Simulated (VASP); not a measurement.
```yaml
crystal:
  lattice:
    - [3.86779, 0.00000, 0.00000]
    - [0.00000, 3.86779, 0.00000]
    - [0.00000, 0.00000, 5.05264]
  atoms:
    - { symbol: Sn, position: [0.50000, 0.00000, 0.76982] }
    - { symbol: Sn, position: [0.00000, 0.50000, 0.23018] }
    - { symbol: O, position: [0.50000, 0.50000, 0.00000] }
    - { symbol: O, position: [0.00000, 0.00000, 0.00000] }
```

Level of theory: PBE GGA, VASP's PBE PAW potentials (set 64) (plane waves; VASP). Numerical set-up: 600 eV cut-off, 8×8×6 Γ-centred mesh, Gaussian smearing of 0.050 eV, potentials Sn_d O.

Without a dispersion term in the relaxation, distances and binding between the weakly bound layers, chains or molecules are unreliable, and so is what depends on them. Unless said otherwise, spin-orbit coupling is left out, though it shifts the bands of the heavy elements here.

Each row applies one change to this cell, which was relaxed at other settings and keeps the small stress of the first row; at a fixed cut-off the stress holds a Pulay part, so it need not integrate to ΔE exactly. Stress is in GPa, positive when the cell is compressed; gaps are those on the k-mesh, and 0.00 means metallic.

```json
[
 {"change": "none", "ΔE (meV/atom)": "0.0", "σxx": "-0.04", "σyy": "-0.04", "σzz": "-0.08", "largest shear component, with its sign (GPa)": "0.00", "largest force (eV/Å)": "0.001", "gap (eV)": "0.46"},
 {"change": "shear strain γ_xy = +0.5 %", "ΔE (meV/atom)": "0.1", "σxx": "-0.04", "σyy": "-0.04", "σzz": "-0.08", "largest shear component, with its sign (GPa)": "-0.37", "largest force (eV/Å)": "0.001", "gap (eV)": "0.46"},
 {"change": "shear strain γ_xy = -0.5 %", "ΔE (meV/atom)": "0.1", "σxx": "-0.04", "σyy": "-0.04", "σzz": "-0.08", "largest shear component, with its sign (GPa)": "0.37", "largest force (eV/Å)": "0.001", "gap (eV)": "0.46"},
 {"change": "shear strain γ_xy = +1.0 %", "ΔE (meV/atom)": "0.4", "σxx": "-0.03", "σyy": "-0.03", "σzz": "-0.08", "largest shear component, with its sign (GPa)": "-0.74", "largest force (eV/Å)": "0.001", "gap (eV)": "0.45"},
 {"change": "shear strain γ_xy = -1.0 %", "ΔE (meV/atom)": "0.4", "σxx": "-0.03", "σyy": "-0.03", "σzz": "-0.08", "largest shear component, with its sign (GPa)": "0.74", "largest force (eV/Å)": "0.001", "gap (eV)": "0.45"},
 {"change": "shear strain γ_xy = +1.5 %", "ΔE (meV/atom)": "1.0", "σxx": "-0.03", "σyy": "-0.03", "σzz": "-0.08", "largest shear component, with its sign (GPa)": "-1.11", "largest force (eV/Å)": "0.001", "gap (eV)": "0.45"},
 {"change": "shear strain γ_xy = -1.5 %", "ΔE (meV/atom)": "1.0", "σxx": "-0.03", "σyy": "-0.03", "σzz": "-0.07", "largest shear component, with its sign (GPa)": "1.11", "largest force (eV/Å)": "0.001", "gap (eV)": "0.45"},
 {"change": "shear strain γ_xy = +2.0 %", "ΔE (meV/atom)": "1.8", "σxx": "-0.02", "σyy": "-0.02", "σzz": "-0.07", "largest shear component, with its sign (GPa)": "-1.48", "largest force (eV/Å)": "0.001", "gap (eV)": "0.44"},
 {"change": "shear strain γ_xy = -2.0 %", "ΔE (meV/atom)": "1.8", "σxx": "-0.02", "σyy": "-0.02", "σzz": "-0.07", "largest shear component, with its sign (GPa)": "1.48", "largest force (eV/Å)": "0.001", "gap (eV)": "0.44"},
 {"change": "shear strain γ_xy = +2.5 %", "ΔE (meV/atom)": "2.7", "σxx": "-0.01", "σyy": "-0.01", "σzz": "-0.07", "largest shear component, with its sign (GPa)": "-1.85", "largest force (eV/Å)": "0.001", "gap (eV)": "0.44"},
 {"change": "shear strain γ_xy = -2.5 %", "ΔE (meV/atom)": "2.7", "σxx": "-0.01", "σyy": "-0.01", "σzz": "-0.07", "largest shear component, with its sign (GPa)": "1.85", "largest force (eV/Å)": "0.001", "gap (eV)": "0.44"},
 {"change": "shear strain γ_xy = +3.0 %", "ΔE (meV/atom)": "3.9", "σxx": "0.01", "σyy": "0.01", "σzz": "-0.06", "largest shear component, with its sign (GPa)": "-2.22", "largest force (eV/Å)": "0.002", "gap (eV)": "0.43"},
 {"change": "shear strain γ_xy = -3.0 %", "ΔE (meV/atom)": "3.9", "σxx": "0.01", "σyy": "0.01", "σzz": "-0.06", "largest shear component, with its sign (GPa)": "2.22", "largest force (eV/Å)": "0.002", "gap (eV)": "0.43"}
]
```

Failed runs are left out, and for metals the shear rows, which the mesh's noise covers.

The compound is SnO in the litharge structure.
